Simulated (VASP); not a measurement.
Data:

```xyz
2
Lattice="1.4401 -2.4944 0.0000 1.4401 2.4944 0.0000 0.0000 0.0000 4.6595" Properties=species:S:1:pos:R:3 pbc="T T T"
Cd     1.4401     0.8315     1.1649
Cd     1.4401    -0.8315     3.4946
```

These are LDA (Ceperley-Alder, Perdew-Zunger), VASP's LDA PAW potentials (set 64) (plane waves; VASP) values and carry that method's errors. Numerical set-up: 500 eV cut-off, 14×14×8 Γ-centred mesh, first-order Methfessel-Paxton smearing of 0.10 eV, potentials Cd.

Energy and stress use the plane-wave basis of the starting cell.

Question: The ions, cell shape and volume at an external pressure of 30.0 GPa are relaxed. What does this cell relax into?

Answer: 
```xyz
2
Lattice="1.3944 -2.4151 0.0000 1.3944 2.4151 0.0000 0.0000 0.0000 4.7421" Properties=species:S:1:pos:R:3 pbc="T T T"
Cd     1.3944     0.8050     1.1855
Cd     1.3944    -0.8050     3.5566
```
Space group P6_3/mmc (194), at a tolerance of 0.03 Å.

Question: How do energy and volume change from the first to the last step?

Answer: The energy (σ→0) changes by +112.0 meV/atom and the volume by -4.6 %, in 11 ionic steps.

The crystal is elemental Cd in the hcp structure. This run relaxes it under an external pressure of 30 GPa. Symmetry was kept, so distortions that lower it aren't found.
